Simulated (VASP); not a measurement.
Computed with PBE GGA, VASP's PBE PAW potentials (set 64) (plane waves; VASP).

VASP input:

INCAR:
```
! general
SYSTEM=CaO(100) slab
PREC  =Normal
ENCUT =450
LREAL =.FALSE.
LASPH =.TRUE.

! electronic loop
EDIFF =1E-5
NELM  =100
NELMIN=4
ALGO  =Normal

! smearing
ISMEAR=0
SIGMA =0.05

! functional
GGA   =PE

! ions
IBRION=2
NSW   =50
ISIF  =2
EDIFFG=-0.03

! output
LWAVE =.TRUE.
LCHARG=.FALSE.

! other
LDIPOL=.TRUE.
IDIPOL=3
DIPOL =0.5 0.5 0.5
```

### KPOINTS
```
Automatic mesh
0
Gamma
6 6 1
0 0 0
```

POSCAR:
```
CaO(100) slab
1.0
  3.4218915410   0.0000000000   0.0000000000
  0.0000000000   3.4218915410   0.0000000000
  0.0000000000   0.0000000000  24.7698947597
O Ca
4 4
Cartesian
  0.0000000000   1.7109457705   8.7554890104
  0.0000000000   1.7109457705  13.5947585797
  1.7109457705   0.0000000000  11.1751361800
  1.7109457705   0.0000000000  16.0144057493
  1.7109457705   0.0000000000   8.7554890104
  0.0000000000   1.7109457705  11.1751361800
  1.7109457705   0.0000000000  13.5947585797
  0.0000000000   1.7109457705  16.0144057493
```

POTCAR, in this order: O Ca_sv (PBE.64 set). Program: vasp_std.

Output

File OUTCAR:
```
 ion  position               nearest neighbor table
   1  0.000  0.500  0.353-   5 2.42   5 2.42   5 2.42   5 2.42   6 2.42
   2  0.000  0.500  0.549-   6 2.42   7 2.42   7 2.42   7 2.42   7 2.42   8 2.42
   3  0.500  0.000  0.451-   7 2.42   6 2.42   6 2.42   6 2.42   6 2.42   5 2.42
   4  0.500  0.000  0.647-   8 2.42   8 2.42   8 2.42   8 2.42   7 2.42
   5  0.500  0.000  0.353-   1 2.42   1 2.42   1 2.42   1 2.42   3 2.42
   6  0.000  0.500  0.451-   2 2.42   3 2.42   3 2.42   3 2.42   3 2.42   1 2.42
   7  0.500  0.000  0.549-   3 2.42   2 2.42   2 2.42   2 2.42   2 2.42   4 2.42
   8  0.000  0.500  0.647-   4 2.42   4 2.42   4 2.42   4 2.42   2 2.42
  LATTYP: Found a simple tetragonal cell.
 ALAT       =     3.4218915410
 C/A-ratio  =     7.2386557151
 Subroutine PRICEL returns:
 Original cell was already a primitive cell.
 Subroutine GETGRP returns: Found 16 space group operations
The static configuration has the point symmetry D_2d.
 The point group associated with its full space group is D_4h.
The dynamic configuration has the point symmetry D_2d.
 Subroutine INISYM returns: Found 16 space group operations
 Subroutine IBZKPT returns following result:
 Found     10 irreducible k-points:

 Following reciprocal coordinates:
            Coordinates               Weight
  0.000000  0.000000  0.000000      1.000000
  0.166667  0.000000  0.000000      4.000000
  0.333333  0.000000  0.000000      4.000000
  0.500000  0.000000  0.000000      2.000000
  0.166667  0.166667  0.000000      4.000000
  0.333333  0.166667  0.000000      8.000000
  0.500000  0.166667  0.000000      4.000000
  0.333333  0.333333  0.000000      4.000000
  0.500000  0.333333  0.000000      4.000000
  0.500000  0.500000  0.000000      1.000000
   k-points           NKPTS =     10   k-points in BZ     NKDIM =     10   number of bands    NBANDS=     38
   number of dos      NEDOS =    301   number of ions     NIONS =      8
   total plane-waves  NPLWV =  45360
   dimension x,y,z NGX =    18 NGY =   18 NGZ =  140
   dimension x,y,z NGXF=    36 NGYF=   36 NGZF=  280
   ions per type =               4   4
   PREC   = normal    normal or accurate (medium, high low for compatibility)
   ISTART =      0    job   : 0-new  1-cont  2-samecut
   ICHARG =      2    charge: 1-file 2-atom 10-const
   ISPIN  =      1    spin polarized calculation?
   LNONCOLLINEAR =      F non collinear calculations
   LSORBIT =      F    spin-orbit coupling
   INIWAV =      1    electr: 0-lowe 1-rand  2-diag
   ENCUT  =  450.0 eV  33.07 Ry    5.75 a.u.   5.92  5.92 42.84*2*pi/ulx,y,z
   NELM   =    100;   NELMIN=  4; NELMDL= -5     # of ELM steps
   EDIFF  = 0.1E-04   stopping-criterion for ELM
   LREAL  =      F    real-space projection
   NLSPLINE    = F    spline interpolate recip. space projectors
   LMAXMIX     =    2 max onsite mixed and CHGCAR
   VOSKOWN=      0    Vosko Wilk Nusair interpolation
   EDIFFG = -.3E-01   stopping-criterion for IOM
   NSW    =     50    number of steps for IOM
   NBLOCK =      1;   KBLOCK =     50    inner block; outer block
   IBRION =      2    ionic relax: 0-MD 1-quasi-New 2-CG
   NFREE  =      1    steps in history (QN), initial steepest desc. (CG)
   ISIF   =      2    stress and relaxation
   ISYM   =      2    0-nonsym 1-usesym 2-fastsym
   TEIN   =    0.0    initial temperature
   TEBEG  =    0.0;   TEEND  =   0.0 temperature during run
   SMASS  =  -3.00    Nose mass-parameter (am)
   PSTRESS=    0.0 pullay stress
   NELECT =      64.0000    total number of electrons
   EFERMI =   0.00;   METHOD = LEGACY
   ISMEAR =     0;   SIGMA  =   0.05  broadening in eV -4-tet -1-fermi 0-gaus
   IALGO  =     38    algorithm
   LDIAG  =      T    sub-space diagonalisation (order eigenvalues)
   IMIX   =      4    mixing-type and parameters
     AMIX     =   0.40;   BMIX     =  1.00
     AMIX_MAG =   1.60;   BMIX_MAG =  1.00
     AMIN     =   0.10
   GGA     = PE    functional components
...
```

File OSZICAR:
```
       N       E                     dE             d eps       ncg     rms          rms(c)
DAV:   1     0.651425767581E+03    0.65143E+03   -0.30654E+04   912   0.135E+03
DAV:   2     0.928681922268E+01   -0.64214E+03   -0.62948E+03  1002   0.416E+02
DAV:   3    -0.552831617563E+02   -0.64570E+02   -0.64186E+02  1072   0.117E+02
DAV:   4    -0.590344122516E+02   -0.37513E+01   -0.37426E+01  1184   0.289E+01
DAV:   5    -0.594504648038E+02   -0.41605E+00   -0.41588E+00  1298   0.648E+00    0.177E+01
DAV:   6    -0.510783916991E+02    0.83721E+01   -0.50881E+01  1022   0.367E+01    0.759E+00
DAV:   7    -0.508519403558E+02    0.22645E+00   -0.60132E+00   960   0.126E+01    0.407E+00
DAV:   8    -0.504535811122E+02    0.39836E+00   -0.10603E+00   962   0.596E+00    0.117E+00
DAV:   9    -0.503482149885E+02    0.10537E+00   -0.25162E-01  1024   0.261E+00    0.450E-01
DAV:  10    -0.503097890640E+02    0.38426E-01   -0.51582E-02  1208   0.959E-01    0.380E-01
DAV:  11    -0.502849745873E+02    0.24814E-01   -0.23889E-02   882   0.712E-01    0.139E-01
DAV:  12    -0.502829179242E+02    0.20567E-02   -0.63847E-03  1020   0.371E-01    0.106E-01
DAV:  13    -0.502853806973E+02   -0.24628E-02   -0.30087E-03   938   0.212E-01    0.581E-02
DAV:  14    -0.502868964933E+02   -0.15158E-02   -0.86485E-04   936   0.146E-01    0.291E-02
DAV:  15    -0.502877319617E+02   -0.83547E-03   -0.30226E-04   862   0.742E-02    0.249E-02
DAV:  16    -0.502883690857E+02   -0.63712E-03   -0.27258E-04   664   0.671E-02    0.123E-02
DAV:  17    -0.502887459680E+02   -0.37688E-03   -0.72144E-05   662   0.330E-02    0.561E-03
DAV:  18    -0.502890224839E+02   -0.27652E-03   -0.51057E-05   718   0.177E-02    0.326E-03
DAV:  19    -0.502891644132E+02   -0.14193E-03   -0.22073E-05   660   0.122E-02    0.222E-03
DAV:  20    -0.502892199281E+02   -0.55515E-04   -0.29998E-06   562   0.670E-03    0.144E-03
DAV:  21    -0.502892474211E+02   -0.27493E-04   -0.19985E-06   526   0.456E-03    0.511E-04
DAV:  22    -0.502892602954E+02   -0.12874E-04   -0.10408E-06   496   0.348E-03    0.726E-04
DAV:  23    -0.502892617108E+02   -0.14154E-05   -0.36132E-07   518   0.264E-03
   1 F= -.50289262E+02 E0= -.50289262E+02  d E =-.502893E+02
       N       E                     dE             d eps       ncg     rms          rms(c)
DAV:   1    -0.502929587967E+02   -0.36985E-02   -0.20114E+00   760   0.801E+00    0.216E-01
DAV:   2    -0.502962292320E+02   -0.32704E-02   -0.41397E-02   838   0.120E+00    0.108E-01
DAV:   3    -0.502959337847E+02    0.29545E-03   -0.19590E-03  1178   0.190E-01    0.602E-02
DAV:   4    -0.502957371156E+02    0.19667E-03   -0.69681E-04   832   0.150E-01    0.154E-02
DAV:   5    -0.502957448583E+02   -0.77427E-05   -0.12445E-04   796   0.573E-02    0.104E-02
DAV:   6    -0.502957431377E+02    0.17206E-05   -0.71796E-06   500   0.178E-02
   2 F= -.50295743E+02 E0= -.50295743E+02  d E =-.648143E-02
       N       E                     dE             d eps       ncg     rms          rms(c)
DAV:   1    -0.502859560353E+02    0.97888E-02   -0.10786E+01   760   0.186E+01    0.504E-01
DAV:   2    -0.503039542368E+02   -0.17998E-01   -0.22724E-01   858   0.281E+00    0.260E-01
DAV:   3    -0.503023355083E+02    0.16187E-02   -0.10833E-02  1162   0.448E-01    0.142E-01
DAV:   4    -0.503012259107E+02    0.11096E-02   -0.33285E-03   838   0.330E-01    0.418E-02
DAV:   5    -0.503012455760E+02   -0.19665E-04   -0.70145E-04   930   0.135E-01    0.237E-02
DAV:   6    -0.503012369883E+02    0.85877E-05   -0.47079E-05   776   0.396E-02
   3 F= -.50301237E+02 E0= -.50301237E+02  d E =-.119753E-01
       N       E                     dE             d eps       ncg     rms          rms(c)
DAV:   1    -0.503009130948E+02    0.33248E-03   -0.79977E-01   760   0.591E+00    0.212E-01
DAV:   2    -0.503025485667E+02   -0.16355E-02   -0.23818E-02   870   0.102E+00    0.979E-02
DAV:   3    -0.503024557935E+02    0.92773E-04   -0.96861E-04  1212   0.177E-01    0.463E-02
DAV:   4    -0.503024310009E+02    0.24793E-04   -0.17215E-04   838   0.948E-02    0.142E-02
DAV:   5    -0.503024321575E+02   -0.11565E-05   -0.47877E-05   758   0.423E-02
   4 F= -.50302432E+02 E0= -.50302432E+02  d E =-.119517E-02
       N       E                     dE             d eps       ncg     rms          rms(c)
DAV:   1    -0.503024248900E+02    0.61110E-05   -0.51038E-03   790   0.474E-01    0.171E-02
DAV:   2    -0.503024358378E+02   -0.10948E-04   -0.16320E-04   870   0.834E-02    0.767E-03
DAV:   3    -0.503024352141E+02    0.62375E-06   -0.51702E-06   500   0.149E-02    0.417E-03
DAV:   4    -0.503024347210E+02    0.49311E-06   -0.30719E-06   494   0.135E-02
   5 F= -.50302435E+02 E0= -.50302435E+02  d E =-.119773E-02
       N       E                     dE             d eps       ncg     rms          rms(c)
DAV:   1    -0.503025641955E+02   -0.12898E-03   -0.25384E-01   760   0.325E+00    0.101E-01
DAV:   2    -0.503030583185E+02   -0.49412E-03   -0.62480E-03   832   0.523E-01    0.464E-02
DAV:   3    -0.503030418637E+02    0.16455E-04   -0.23092E-04  1254   0.810E-02    0.227E-02
DAV:   4    -0.503030324615E+02    0.94022E-05   -0.67377E-05   740   0.632E-02
   6 F= -.50303032E+02 E0= -.50303032E+02  d E =-.597741E-03
       N       E                     dE             d eps       ncg     rms          rms(c)
DAV:   1    -0.503004342033E+02    0.26077E-02   -0.18804E+00   760   0.885E+00    0.279E-01
DAV:   2    -0.503040863382E+02   -0.36521E-02   -0.46410E-02   820   0.142E+00    0.128E-01
DAV:   3    -0.503039631993E+02    0.12314E-03   -0.16682E-03  1236   0.221E-01    0.626E-02
DAV:   4    -0.503039014100E+02    0.61789E-04   -0.54164E-04   882   0.175E-01    0.240E-02
DAV:   5    -0.503039061085E+02   -0.46985E-05   -0.10052E-04   838   0.579E-02    0.175E-02
DAV:   6    -0.503039136877E+02   -0.75792E-05   -0.84412E-05   676   0.452E-02
   7 F= -.50303914E+02 E0= -.50303914E+02  d E =-.147897E-02
       N       E                     dE             d eps       ncg     rms          rms(c)
DAV:   1    -0.503033083379E+02    0.59777E-03   -0.34213E-01   760   0.377E+00    0.117E-01
DAV:   2    -0.503039758471E+02   -0.66751E-03   -0.83676E-03   808   0.607E-01    0.527E-02
DAV:   3    -0.503039590484E+02    0.16799E-04   -0.29928E-04  1198   0.910E-02    0.253E-02
DAV:   4    -0.503039513466E+02    0.77017E-05   -0.74136E-05   714   0.681E-02
   8 F= -.50303951E+02 E0= -.50303951E+02  d E =-.151663E-02
       N       E                     dE             d eps       ncg     rms          rms(c)
DAV:   1    -0.503038723777E+02    0.86671E-04   -0.49793E-02   772   0.144E+00    0.422E-02
DAV:   2    -0.503039759593E+02   -0.10358E-03   -0.12100E-03   856   0.232E-01    0.203E-02
DAV:   3    -0.503039765429E+02   -0.58362E-06   -0.38109E-05   824   0.338E-02    0.104E-02
DAV:   4    -0.503039803560E+02   -0.38132E-05   -0.11473E-05   514   0.264E-02
   9 F= -.50303980E+02 E0= -.50303980E+02  d E =-.154564E-02
       N       E                     dE             d eps       ncg     rms          rms(c)
DAV:   1    -0.503035484583E+02    0.42808E-03   -0.59652E-01   760   0.366E+00    0.886E-02
DAV:   2    -0.503043530956E+02   -0.80464E-03   -0.97481E-03   856   0.493E-01    0.479E-02
DAV:   3    -0.503042722242E+02    0.80871E-04   -0.31284E-04  1140   0.993E-02    0.324E-02
DAV:   4    -0.503041761283E+02    0.96096E-04   -0.29354E-04   760   0.162E-01    0.892E-03
DAV:   5    -0.503041841781E+02   -0.80497E-05   -0.10147E-04   768   0.494E-02    0.102E-02
DAV:   6    -0.503041843316E+02   -0.15357E-06   -0.33958E-06   524   0.101E-02
  10 F= -.50304184E+02 E0= -.50304184E+02  d E =-.203976E-03
```

OUTCAR:
```
------------------------ aborting loop because EDIFF is reached ----------------------------------------
  FORCE on cell =-STRESS in cart. coord.  units (eV):
  Direction    XX          YY          ZZ          XY          YZ          ZX
  --------------------------------------------------------------------------------------
  Total       -3.3833827     -3.3833827     -0.7496437      0.0000000      0.0000000     -0.0000000
  in kB      -18.6898174    -18.6898174     -4.1410344      0.0000000      0.0000000     -0.0000000
  external PRESSURE =     -13.8402231 kB  Pullay stress =       0.0000000 kB
  volume of cell :      290.04
      direct lattice vectors                 reciprocal lattice vectors
     3.421891541  0.000000000  0.000000000     0.292236030  0.000000000  0.000000000
     0.000000000  3.421891541  0.000000000     0.000000000  0.292236030  0.000000000
     0.000000000  0.000000000 24.769894760     0.000000000  0.000000000  0.040371589
 POSITION                                       TOTAL-FORCE (eV/Angst)
 -----------------------------------------------------------------------------------
      3.42189      1.71095      8.80485        -0.000000     -0.000000     -0.005510
      3.42189      1.71095     13.60898         0.000000     -0.000000      0.025483
      1.71095      0.00000     11.16091        -0.000000      0.000000     -0.025483
      1.71095      0.00000     15.96504         0.000000      0.000000      0.005510
      1.71095      0.00000      8.78500        -0.000000     -0.000000      0.026753
      0.00000      1.71095     11.17113         0.000000      0.000000      0.011473
      1.71095      0.00000     13.59876         0.000000     -0.000000     -0.011473
      0.00000      1.71095     15.98489         0.000000     -0.000000     -0.026753
 -----------------------------------------------------------------------------------
    total drift:                                0.000000      0.000000     -0.000000
  FREE ENERGIE OF THE ION-ELECTRON SYSTEM (eV)
  ---------------------------------------------------
  free  energy   TOTEN  =       -50.3041843316 eV

  energy  without entropy=      -50.3041843316  energy(sigma->0) =      -50.30418433

 reached required accuracy - stopping structural energy minimisation
```
(Selected blocks of OUTCAR.)

**CONTCAR**
```
CaO(100) slab
   1.00000000000000
     3.4218915409999999    0.0000000000000000    0.0000000000000000
     0.0000000000000000    3.4218915409999999    0.0000000000000000
     0.0000000000000000    0.0000000000000000   24.7698947597000014
  O               Ca
     4     4
Direct
     1.0000000000000000    0.5000000000000000    0.3554658792922625
     1.0000000000000000    0.5000000000000000    0.5494161644527229
     0.5000000000000000    0.0000000000000000    0.4505838355472770
     0.5000000000000000    0.0000000000000000    0.6445341207077375
     0.5000000000000000    0.0000000000000000    0.3546643989071026
     0.0000000000000000    0.5000000000000000    0.4509964620381037
     0.5000000000000000    0.0000000000000000    0.5490035379618964
     0.0000000000000000    0.5000000000000000    0.6453356010928976
```

At this cut-off the stress carries a Pulay error, which pulls relaxed volumes low.

The cell is a thin slab with vacuum, built from CaO (rock salt): (100) face.
